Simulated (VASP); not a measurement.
These are r2SCAN meta-GGA, VASP's PBE PAW potentials (set 64) (plane waves; VASP 6.6.1) values and carry that method's errors.

Input for VASP

### KPOINTS
```
Automatic mesh
0
Gamma
10 10 10
0 0 0
```

**POSCAR**
```
LiI
1
   -0.0000000000     2.9976166502     2.9976166502
    2.9976166502    -0.0000000000     2.9976166502
    2.9976166502     2.9976166502    -0.0000000000
Li I
1 1
Direct
  1.0000000000   0.0000000000   0.0000000000
  0.5000000000   0.5000000000   0.5000000000
```

**INCAR**
```
! general
SYSTEM =LiI
PREC   =Accurate
ENCUT  =520   ! plane-wave cut-off (eV)
LREAL  =.False.   ! projection in real space or not
LASPH  =.True.
NBANDS =27

! electronic loop
EDIFF  =1E-7   ! SCF stop (eV)
NELM   =100   ! most electronic steps
ALGO   =Normal   ! blocked Davidson
LMAXMIX=4
LMIXTAU=.True.

! smearing
ISMEAR =0   ! Gaussian
SIGMA  =0.01   ! width (eV)

! functional
METAGGA=R2SCAN

! output
LWAVE  =.False.
LCHARG =.False.
NEDOS  =1001

! other
LOPTICS=.True.
LPEAD  =.True.
CSHIFT =0.1
```

POTCAR, in this order: Li_sv I (PBE.64 set). Program: vasp_std.

### Question
Estimate the energy per atom (σ→0).

### Answer

The energy per atom (σ→0) is -14.849 eV/atom.

File OSZICAR:
```
...
DAV:  19    -0.296980158861E+02    0.16782E-04   -0.77601E-06  2687   0.149E-02    0.715E-03
DAV:  20    -0.296980163398E+02   -0.45372E-06   -0.41331E-07  3251   0.366E-03    0.348E-03
DAV:  21    -0.296980245782E+02   -0.82384E-05   -0.26970E-07  2815   0.287E-03    0.230E-03
DAV:  22    -0.296980297977E+02   -0.52195E-05   -0.29243E-07  3079   0.284E-03    0.586E-04
DAV:  23    -0.296980309736E+02   -0.11758E-05   -0.11186E-07  2676   0.178E-03    0.607E-04
DAV:  24    -0.296980310047E+02   -0.31178E-07   -0.71910E-09  2514   0.489E-04
   1 F= -.29698031E+02 E0= -.29698031E+02  d E =-.425065E-35
 imaginary and real dielectric function
```

The compound is LiI in the rock salt structure. It was relaxed first.
